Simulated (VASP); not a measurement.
# LaZnAu (LaZnAu in the AlB2 type) (P-6m2) in VASP: further runs

LaZnAu (LaZnAu in the AlB2 type) is run at these levels: PBE; tasks: single point, relaxation of cell and atoms.

All numbers are computed with VASP 6.6.1; they aren't measurements. Logs are shortened: lines on timing, memory, paths and dates and some standing lists are left out, and cuts for length are marked.

### Step 1. The cell of the first run

It takes space group P-6m2 (No. 187, hexagonal). The conventional cell has a = 4.642 Å, b = 4.642 Å, c = 3.822 Å, α = 90.00°, β = 90.00°, γ = 120.00°. La (site symmetry -6m2) has 6 Zn at 3.29 Å and 6 Au at 3.29 Å and 2 La at 3.82 Å within 4.3 Å. Within 3.5 Å of Zn (site symmetry -6m2) lie 3 Au at 2.68 Å and 6 La at 3.29 Å. Within 3.5 Å of Au (site symmetry -6m2) lie 3 Zn at 2.68 Å and 6 La at 3.29 Å.

### Step 2. Single point, PBE

INCAR

```
PREC     = Accurate       # precision mode
ENCUT    = 520            # plane-wave cutoff, eV
EDIFF    = 1E-6           # SCF threshold, eV
ISMEAR   = 1              # smearing method
SIGMA    = 0.2            # smearing width, eV
LREAL    = False          # projectors in reciprocal space
LASPH    = True           # aspherical terms in the spheres
NELM     = 100            # most SCF steps
ALGO     = Fast           # electronic algorithm
ISIF     = 2              # what is computed and relaxed
LWAVE    = False          # write WAVECAR
LCHARG   = False          # write CHGCAR
GGA      = PE             # functional
NBANDS   = 24             # bands
```

KPOINTS

```
Automatic mesh
0
Gamma
  6 6 8
```

POSCAR

```
LaZnAu
1.0
    4.6415380466      0.0000000000      0.0000000000
   -2.3207690233      4.0196898610      0.0000000000
    0.0000000000      0.0000000000      3.8215032797
La Zn Au
1 1 1
Direct
    0.0000000000      0.0000000000      0.0000000000
    0.3333333333      0.6666666667      0.5000000000
    0.6666666667      0.3333333333      0.5000000000
```

Potentials or basis: VASP PAW PBE potentials, release 64 (La, Zn, Au).

On the command line:

```
> cat potpaw_PBE.64/La/POTCAR potpaw_PBE.64/Zn/POTCAR potpaw_PBE.64/Au/POTCAR > POTCAR
> mpirun -np 1 vasp_std > vasp.out
```

OUTCAR:

```text
PREC = Accurate
   ENCUT = 520
   EDIFF = 1E-6
   ISMEAR = 1
   LREAL = False
   LASPH = True
   NELM = 100
   ISIF = 2
   GGA = PE

 ion  position               nearest neighbor table
   1  0.000  0.000  0.000-   2 3.29   3 3.29   2 3.29   3 3.29   3 3.29   3 3.29   2 3.29   2 3.29
                             3 3.29   3 3.29   2 3.29   2 3.29
   2  0.333  0.667  0.500-   3 2.68   3 2.68   3 2.68   1 3.29   1 3.29   1 3.29   1 3.29   1 3.29
                             1 3.29
   3  0.667  0.333  0.500-   2 2.68   2 2.68   2 2.68   1 3.29   1 3.29   1 3.29   1 3.29   1 3.29
                             1 3.29

  LATTYP: Found a hexagonal cell.
 ALAT       =     4.6415380466
 C/A-ratio  =     0.8233269320

  Lattice vectors:

 A1 = (   4.6415380466,   0.0000000000,   0.0000000000)
 A2 = (  -2.3207690233,   4.0196898610,   0.0000000000)
 A3 = (   0.0000000000,   0.0000000000,   3.8215032797)

Analysis of symmetry for initial positions (statically):
=====================================================================
 Subroutine PRICEL returns:
 Original cell was already a primitive cell.

 Routine SETGRP: Setting up the symmetry group for a
 hexagonal supercell.

 Subroutine GETGRP returns: Found 12 space group operations
 (whereof 12 operations were pure point group operations)
 out of a pool of 24 trial point group operations.

The static configuration has the point symmetry D_3h.

Analysis of symmetry for dynamics (positions and initial velocities):
=====================================================================
 Subroutine PRICEL returns:
 Original cell was already a primitive cell.

 Routine SETGRP: Setting up the symmetry group for a
 hexagonal supercell.

 Subroutine GETGRP returns: Found 12 space group operations
 (whereof 12 operations were pure point group operations)
 out of a pool of 24 trial point group operations.

The dynamic configuration has the point symmetry D_3h.

 Subroutine INISYM returns: Found 12 space group operations
 (whereof 12 operations are pure point group operations),
 and found     1 'primitive' translations

----------------------------------------------------------------------------------------

                                     Primitive cell

  volume of cell :      71.2999

  direct lattice vectors                    reciprocal lattice vectors
     4.641538047  0.000000000  0.000000000     0.215445826  0.124387706  0.000000000
    -2.320769023  4.019689861  0.000000000     0.000000000  0.248775412  0.000000000
     0.000000000  0.000000000  3.821503280     0.000000000  0.000000000  0.261677127

  length of vectors
     4.641538047  4.641538047  3.821503280     0.248775412  0.248775412  0.261677127

  position of ions in fractional coordinates (direct lattice)
     0.000000000  0.000000000  0.000000000
     0.333333333  0.666666667  0.500000000
     0.666666667  0.333333333  0.500000000

  ion indices of the primitive-cell ions
   primitive index   ion index
                 1           1
                 2           2
                 3           3

----------------------------------------------------------------------------------------

 KPOINTS: Automatic mesh

Automatic generation of k-mesh.
 Grid dimensions read from file:
 generate k-points for:    6    6    8

 Generating k-lattice:

  Cartesian coordinates                     Fractional coordinates (reciprocal lattice)
     0.035907638  0.020731284  0.000000000     0.166666667  0.000000000  0.000000000
     0.000000000  0.041462569  0.000000000     0.000000000  0.166666667  0.000000000
     0.000000000  0.000000000  0.032709641     0.000000000  0.000000000  0.125000000

  Length of vectors
     0.041462569  0.041462569  0.032709641

  Shift w.r.t. Gamma in fractional coordinates (k-lattice)
     0.000000000  0.000000000  0.000000000

 Subroutine IBZKPT returns following result:
 ===========================================

 Found     35 irreducible k-points:

 Following reciprocal coordinates:
            Coordinates               Weight
  0.000000  0.000000  0.000000      1.000000
  0.166667 -0.000000  0.000000      6.000000
  0.333333  0.000000  0.000000      6.000000
  0.500000 -0.000000  0.000000      3.000000
  0.166667  0.166667  0.000000      6.000000
  0.333333  0.166667  0.000000     12.000000
[... 16 lines left out ...]
  0.166667 -0.000000  0.375000     12.000000
  0.333333  0.000000  0.375000     12.000000
 [... further k-points ...]
   k-points           NKPTS =     35   k-points in BZ     NKDIM =     35   number of bands    NBANDS=     24
   number of dos      NEDOS =    301   number of ions     NIONS =      3
   total plane-waves  NPLWV =  36288
   dimension x,y,z NGX =    36 NGY =   36 NGZ =   28
   dimension x,y,z NGXF=    72 NGYF=   72 NGZF=   56
   ions per type =               1   1   1
   NGX,Y,Z   is equivalent  to a cutoff of  12.89, 12.89, 12.18 a.u.
   NGXF,Y,Z  is equivalent  to a cutoff of  25.79, 25.79, 24.36 a.u.
 SYSTEM =  unknown system
   PREC   = accura    normal or accurate (medium, high low for compatibility)
   ISTART =      0    job   : 0-new  1-cont  2-samecut
   ICHARG =      2    charge: 1-file 2-atom 10-const
   ISPIN  =      1    spin polarized calculation?
   LNONCOLLINEAR =      F non collinear calculations
   LSORBIT =      F    spin-orbit coupling
   LASPH  =      T    aspherical Exc in radial PAW
   ENCUT  =  520.0 eV  38.22 Ry    6.18 a.u.   8.63  8.63  7.11*2*pi/ulx,y,z
   NELM   =    100;   NELMIN=  2; NELMDL= -5     # of ELM steps
   EDIFF  = 0.1E-05   stopping-criterion for ELM
   LREAL  =      F    real-space projection
   EDIFFG = 0.1E-04   stopping-criterion for IOM
   NSW    =      0    number of steps for IOM
   IBRION =     -1    ionic relax: 0-MD 1-quasi-New 2-CG
   NFREE  =      0    steps in history (QN), initial steepest desc. (CG)
   ISIF   =      2    stress and relaxation
   ISYM   =      2    0-nonsym 1-usesym 2-fastsym
   POTIM  = 0.5000    time-step for ionic-motion
   TEBEG  =    0.0;   TEEND  =   0.0 temperature during run
   PSTRESS=    0.0 pullay stress
   NELECT =      34.0000    total number of electrons
   NUPDOWN=      -1.0000    fix difference up-down
   EMIN   =  10.00;   EMAX   =-10.00  energy-range for DOS
   EFERMI =   0.00;   METHOD = LEGACY
   ISMEAR =     1;   SIGMA  =   0.20  broadening in eV -4-tet -1-fermi 0-gaus
   EFERMI_NEDOS =   21; number of points for ismear=-14 and -15
   IALGO  =     68    algorithm
   IMIX   =      4    mixing-type and parameters
     AMIX     =   0.40;   BMIX     =  1.00
     AMIX_MAG =   1.60;   BMIX_MAG =  1.00
  volume/ion in A,a.u.               =      23.77       160.39
  Fermi-wavevector in a.u.,A,eV,Ry     =   1.279003  2.416965 22.257073  1.635849
  Thomas-Fermi vector in A             =   2.411513
   LORBIT       =      0    0 simple, 1 ext, 2 COOP (PROOUT), +10 PAW based schemes
   GGA     = PE    functional components
   LHFCALC =     F    Hartree Fock is set to
   AEXX    =    0.0000 exact exchange contribution
   IVDW    =     0    specifies the selected vdW correction
   LEPSILON=     F    determine dielectric tensor
   LRPA    =     F    only Hartree local field effects (RPA)
 non-spin polarized calculation
 RMM-DIIS sequential band-by-band and
 Methfessel and Paxton  Order N= 1 SIGMA  =   0.20
  energy-cutoff  :      520.00
  volume of cell :       71.30
 maximum number of plane-waves:      1938
 NGX is ok and might be reduce to    36
   NGX = 17   NGY = 17   NGZ = 15

 number of electron      33.9999999 magnetization

 Free energy of the ion-electron system (eV)
  ---------------------------------------------------
  ext. energy  EPLUGINS =         0.00000000
  ---------------------------------------------------
  free energy    TOTEN  =       -11.23413830 eV

  energy without entropy =      -11.23363453  energy(sigma->0) =      -11.23397038

 E-fermi :   7.0077     XC(G=0): -10.6141

 val. band max:        6.9772165582   @ k =   0.1667  -0.0000   0.1250
 cond. band min:       7.0189260117   @ k =   0.3333   0.1667   0.5000
 fundamental gap:      0.0417094536
 Fermi energy:         7.0076650025

 k-point     1 :       0.0000    0.0000    0.0000
  band No.  band energies     occupation
      1     -25.9734      2.00000
      2      -9.6496      2.00000
      3      -9.6496      2.00000
      4      -9.4295      2.00000
      5      -0.6330      2.00000
      6      -0.1135      2.00000
[... 16 lines left out ...]
     23       8.9456     -0.00000
     24       8.9519     -0.00000

 k-point     2 :       0.1667   -0.0000    0.0000
  band No.  band energies     occupation
      1     -25.9706      2.00000
      2      -9.7056      2.00000
      3      -9.6583      2.00000
      4      -9.4283      2.00000
      5      -0.4430      2.00000
      6      -0.1450      2.00000
[... 16 lines left out ...]
     23       8.9091     -0.00000
     24       8.9427     -0.00000

 k-point     3 :       0.3333    0.0000    0.0000
  band No.  band energies     occupation
      1     -25.9651      2.00000
      2      -9.8124      2.00000
      3      -9.6757      2.00000
      4      -9.4258      2.00000
      5      -0.3026      2.00000
      6      -0.2203      2.00000
[... 16 lines left out ...]
     23       8.8399     -0.00000
     24       8.9357     -0.00000

 k-point     4 :       0.5000   -0.0000    0.0000
  band No.  band energies     occupation
      1     -25.9624      2.00000
      2      -9.8636      2.00000
      3      -9.6844      2.00000
      4      -9.4246      2.00000
      5      -0.3263      2.00000
      6      -0.2140      2.00000
[... 16 lines left out ...]
     23       8.9315     -0.00000
     24       8.9622     -0.00000

 k-point     5 :       0.1667    0.1667    0.0000
  band No.  band energies     occupation
      1     -25.9665      2.00000
      2      -9.7754      2.00000
      3      -9.6826      2.00000
      4      -9.4264      2.00000
      5      -0.3112      2.00000
      6      -0.2092      2.00000
[... 451 lines left out ...]
 k-point    22 :       0.0000    0.0000    0.3750
  band No.  band energies     occupation
      1     -25.9259      2.00000
      2     -10.0560      2.00000
      3      -9.5786      2.00000
      4      -9.5786      2.00000
      5      -0.2842      2.00000
      6      -0.1815      2.00000
[... 16 lines left out ...]
     23       8.9621     -0.00000
     24       9.0462     -0.00000

 k-point    23 :       0.1667   -0.0000    0.3750
  band No.  band energies     occupation
      1     -25.9238      2.00000
      2     -10.0401      2.00000
      3      -9.6208      2.00000
      4      -9.5906      2.00000
      5      -0.3273      2.00000
      6      -0.1780      2.00000
[... 16 lines left out ...]
     23       8.9075     -0.00000
     24       9.0169     -0.00000

 k-point    24 :       0.3333    0.0000    0.3750
  band No.  band energies     occupation
      1     -25.9195      2.00000
      2     -10.0083      2.00000
      3      -9.7036      2.00000
      4      -9.6143      2.00000
      5      -0.3347      2.00000
      6      -0.1899      2.00000
[... 16 lines left out ...]
     23       8.9214     -0.00000
     24       9.0092     -0.00000

 [... further k-points ...]
[... 5 lines left out ...]
  --------------------------------------------------------------------------------------
  -------------------------------------------------------------------------------------
  Total        0.0152803      0.0152803      0.0163782      0.0000000     -0.0000000     -0.0000000
  in kB        0.3433630      0.3433630      0.3680346      0.0000000     -0.0000000     -0.0000000
  external PRESSURE =       0.3515869 kB  Pullay stress =       0.0000000 kB

 VOLUME and BASIS-vectors are now :
 -----------------------------------------------------------------------------
  energy-cutoff  :      520.00
  volume of cell :       71.30
      direct lattice vectors                 reciprocal lattice vectors
     4.641538047  0.000000000  0.000000000     0.215445826  0.124387706  0.000000000
    -2.320769023  4.019689861  0.000000000     0.000000000  0.248775412  0.000000000
     0.000000000  0.000000000  3.821503280     0.000000000  0.000000000  0.261677127

 POSITION                                       TOTAL-FORCE (eV/Angst)
 -----------------------------------------------------------------------------------
      0.00000      0.00000      0.00000         0.000000     -0.000000      0.000000
     -0.00000      2.67979      1.91075         0.000000     -0.000000      0.000000
      2.32077      1.33990      1.91075        -0.000000      0.000000      0.000000
 -----------------------------------------------------------------------------------
    total drift:                               -0.000000      0.000000     -0.000000

  FREE ENERGIE OF THE ION-ELECTRON SYSTEM (eV)
  ---------------------------------------------------
  free  energy   TOTEN  =       -11.2341382990 eV

  energy  without entropy=      -11.2336345283  energy(sigma->0) =      -11.23397038
```

Run time: 2.4 min. Hardware: 1 thread of Intel Xeon Platinum 8488C (Sapphire Rapids), shared host; peak memory 0.25 GiB.

What came out:

| Property | Result |
| --- | --- |
| Free energy | -11.2341 eV |
| Pressure | 0.0 GPa |
| Band gap on the k mesh | zero (band 17 reaches 8.16 eV, above the bottom of band 18 at 6.29 eV) |

Caveat: spin-orbit coupling is left out, which moves the levels of the heavy elements.

### Step 3. Relaxation of cell and atoms, PBE

This run uses another cell than the first one, of 23.57 Å³/atom, 0.992 times its volume.

INCAR

```
SYSTEM = LaZnAu
  ALGO = Fast
  EDIFF = 1E-6
  EDIFFG = -0.001
  ENCUT = 600
  GGA = PE
  IBRION = 2
  ISIF = 3
  ISMEAR = 1
  LASPH = .True.
  LCHARG = .False.
  LREAL = .False.
  LWAVE = .False.
  NELM = 100
  NSW = 80
  PREC = Accurate
  SIGMA = 0.2
```

KPOINTS

```
k-points
0
Gamma
  6 6 8
  0 0 0
```

POSCAR

```
LaZnAu
1.0
    4.6702261996      0.0000000000      0.0000000000
   -2.3351130998      4.0445345303      0.0000000000
    0.0000000000      0.0000000000      3.7437558365
La Zn Au
1 1 1
Direct
    0.0000000000      0.0000000000      0.0000000000
    0.3333333333      0.6666666667      0.5000000000
    0.6666666667      0.3333333333      0.5000000000
```

Potentials or basis: VASP PAW PBE potentials, release 64 (La, Zn, Au).

On the command line:

```
> cat potpaw_PBE.64/La/POTCAR potpaw_PBE.64/Zn/POTCAR potpaw_PBE.64/Au/POTCAR > POTCAR
> mpirun -np 1 vasp_std > vasp.out
```

OUTCAR:

```text
SYSTEM = LaZnAu
   EDIFF = 1E-6
   EDIFFG = -0.001
   ENCUT = 600
   GGA = PE
   IBRION = 2
   ISIF = 3
   ISMEAR = 1
   LASPH = .True.
   LREAL = .False.
   NELM = 100
   NSW = 80
   PREC = Accurate

 ion  position               nearest neighbor table
   1  0.000  0.000  0.000-   2 3.28   3 3.28   2 3.28   3 3.28   3 3.28   3 3.28   2 3.28   2 3.28
                             3 3.28   3 3.28   2 3.28   2 3.28
   2  0.333  0.667  0.500-   3 2.70   3 2.70   3 2.70   1 3.28   1 3.28   1 3.28   1 3.28   1 3.28
                             1 3.28
   3  0.667  0.333  0.500-   2 2.70   2 2.70   2 2.70   1 3.28   1 3.28   1 3.28   1 3.28   1 3.28
                             1 3.28

  LATTYP: Found a hexagonal cell.
 ALAT       =     4.6702261996
 C/A-ratio  =     0.8016219507

  Lattice vectors:

 A1 = (   4.6702261996,   0.0000000000,   0.0000000000)
 A2 = (  -2.3351130998,   4.0445345303,   0.0000000000)
[... 370 lines left out ...]
 Free energy of the ion-electron system (eV)
  ---------------------------------------------------
  ext. energy  EPLUGINS =         0.00000000
  ---------------------------------------------------
  free energy    TOTEN  =       -11.23422474 eV

  energy without entropy =      -11.23369846  energy(sigma->0) =      -11.23404931

 E-fermi :   7.0123     XC(G=0): -10.6164

 val. band max:        6.9803599947   @ k =   0.5000   0.0000   0.3750
 cond. band min:       7.0234889291   @ k =   0.3333   0.1667   0.5000
 fundamental gap:      0.0431289344
 Fermi energy:         7.0123215262

 k-point     1 :       0.0000    0.0000    0.0000
  band No.  band energies     occupation
      1     -25.9706      2.00000
      2      -9.6446      2.00000
      3      -9.6446      2.00000
      4      -9.4230      2.00000
      5      -0.6288      2.00000
      6      -0.1095      2.00000
[... 565 lines left out ...]
     20       8.6348     -0.00000
     21       8.7819     -0.00000

 [... further k-points ...]
[... 5 lines left out ...]
  --------------------------------------------------------------------------------------
  -------------------------------------------------------------------------------------
  Total       -0.0026008     -0.0026008     -0.0028003      0.0000000      0.0000000     -0.0000000
  in kB       -0.0584719     -0.0584719     -0.0629564      0.0000000      0.0000000     -0.0000000
  external PRESSURE =      -0.0599667 kB  Pullay stress =       0.0000000 kB
[... 18 lines left out ...]
  FREE ENERGIE OF THE ION-ELECTRON SYSTEM (eV)
  ---------------------------------------------------
  free  energy   TOTEN  =       -11.2342247393 eV

  energy  without entropy=      -11.2336984565  energy(sigma->0) =      -11.23404931

 reached required accuracy - stopping structural energy minimisation
```

CONTCAR:

```text
LaZnAu
   1.00000000000000
     4.6417722302810196   -0.0000000000000000   -0.0000000000000000
    -2.3208861151405098    4.0198926700307691    0.0000000000000000
     0.0000000000000000    0.0000000000000000    3.8192532120672515
  La              Zn              Au
     1     1     1
Direct
     0.0000000000000000    0.0000000000000000    0.0000000000000000
     0.3333333332999970    0.6666666667000030    0.5000000000000000
     0.6666666667000030    0.3333333332999970    0.5000000000000000

  0.00000000E+00  0.00000000E+00  0.00000000E+00
  0.00000000E+00  0.00000000E+00  0.00000000E+00
  0.00000000E+00  0.00000000E+00  0.00000000E+00
```

Run time: 9.2 min. Hardware: 1 thread of Intel Xeon Platinum 8488C (Sapphire Rapids), shared host; peak memory 0.31 GiB.

What came out:

* Free energy: -11.2342 eV
* Relaxed volume: 23.76 Å³/atom
* Relaxed cell: a = 4.642 Å, b = 4.642 Å, c = 3.819 Å, α = 90.00°, β = 90.00°, γ = 120.00°
* Space group after relaxing (to 0.05 Å): P-6m2 (No. 187)
* Energy gained by relaxing: 0.9 meV/atom
* Ionic steps: 14
* Pressure after relaxing: 0.0 GPa
* Band gap on the k mesh: zero (band 17 reaches 8.16 eV, above the bottom of band 18 at 6.30 eV)

The path:
| step | energy change (eV) | largest force (eV/Å) | pressure (GPa) | volume (Å³) |
| --- | --- | --- | --- | --- |
| 1 | 0.0000 | 0.0000 | -0.10 | 70.72 |
| 2 | -0.0007 | 0.0000 | 0.32 | 70.56 |
| 3 | -0.0008 | 0.0000 | 0.41 | 70.49 |
| 4 | -0.0013 | 0.0000 | 0.36 | 70.59 |
| 5 | -0.0023 | 0.0000 | 0.21 | 70.88 |
| 6 | -0.0024 | 0.0000 | -0.09 | 71.47 |
| 7 | -0.0027 | 0.0000 | 0.08 | 71.18 |
| 8 | -0.0027 | 0.0000 | 0.06 | 71.22 |
| 9 | -0.0026 | 0.0000 | 0.04 | 71.23 |
| 10 | -0.0027 | 0.0000 | -0.01 | 71.26 |
| 11 | -0.0027 | 0.0000 | -0.04 | 71.28 |
| 12 | -0.0027 | 0.0000 | -0.02 | 71.28 |
| 13 | -0.0027 | 0.0000 | -0.01 | 71.27 |
| 14 | -0.0027 | 0.0000 | -0.01 | 71.27 |

Final structure:
```cif
data_structure
_symmetry_space_group_name_H-M 'P 1'
_symmetry_Int_Tables_number 1
_cell_length_a 4.6418
_cell_length_b 4.6418
_cell_length_c 3.8193
_cell_angle_alpha 90.000
_cell_angle_beta 90.000
_cell_angle_gamma 120.000
_cell_volume 71.27
loop_
_atom_site_label
_atom_site_type_symbol
_atom_site_fract_x
_atom_site_fract_y
_atom_site_fract_z
_atom_site_occupancy
La1 La 0.00000 0.00000 0.00000 1
Zn1 Zn 0.33333 0.66667 0.50000 1
Au1 Au 0.66667 0.33333 0.50000 1
```

Caveat: spin-orbit coupling is left out, which moves the levels of the heavy elements.
